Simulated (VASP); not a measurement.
# CaSe in VASP 6.6.1, single-point calculation

INCAR

```
LWAVE = .FALSE.
NSW = 0
ISMEAR = -1
GGA = PE
EDIFF = 1E-7
ISYM = 3
NBANDS = 15
ISIF = 2
IVDW = 11
NELM = 60
IBRION = -1
ENCUT = 520
LREAL = .FALSE.
LASPH = .TRUE.
SIGMA = 0.02
PREC = Accurate
LCHARG = .FALSE.
```

KPOINTS

```
KPOINTS created by Atomic Simulation Environment
0
Gamma
8 8 8
0 0 0
```

POSCAR

```
Ca Se
 1.0000000000000000
     0.0166181967000000    2.9675351259000000    2.9675351259000000
     2.9675351259000000    0.0166181967000000    2.9675351259000000
     2.9841533226000001    2.9841533226000001    0.0000000000000000
 Ca  Se
   1   1
Cartesian
  0.0000000000000000  0.0000000000000000  0.0000000000000000
  2.9841533226000001  2.9841533226000001  2.9675351259000000
```

The recommended PBE PAW datasets give the neutral cell 16 valence electrons.

Command

```
mpirun -np 1 vasp_std
```

Question: How does this run end, and what does it give?

Answer: VASP stopped with an error.

OSZICAR

```
N       E                     dE             d eps       ncg     rms          rms(c)
DAV:   1     0.106501082859E+03    0.10650E+03   -0.75117E+03  2850   0.988E+02
DAV:   2    -0.514108801455E+01   -0.11164E+03   -0.10638E+03  3543   0.242E+02
DAV:   3    -0.941287871532E+01   -0.42718E+01   -0.42354E+01  3948   0.455E+01
DAV:   4    -0.962469738583E+01   -0.21182E+00   -0.21170E+00  3943   0.835E+00
DAV:   5    -0.962614662661E+01   -0.14492E-02   -0.14492E-02  3866   0.748E-01
```

Standard output (part)

```
POSCAR found type information on POSCAR CaSe
 POSCAR found :  2 types and       2 ions
 LDA part: xc-table for (Slater+PW92), standard interpolation
 POSCAR, INCAR and KPOINTS ok, starting setup
 WAVECAR not read
 entering main loop
|                     _     ____    _    _    _____     _                     |
|                    | |   | |_) | | |  | | | |  __    | |                    |
|                    |_|   |  _ <  | |  | | | | |_ |   |_|                    |
|                     _    | |_) | | |__| | | |__| |    _                     |
|     internal error in CHECK_FULL_KPOINTS: KPOINTS_FULL not properly         |
|     initialised                                                             |
|     If you are not a developer, you should not encounter this problem.      |
|     Please submit a bug report.                                             |
```

Run time: the VASP run behind this (2 atoms in its input) lasted 7.4 s of wall time on one MPI rank of Intel Xeon 6975P-C. The host was shared with other jobs, which can slow a run.
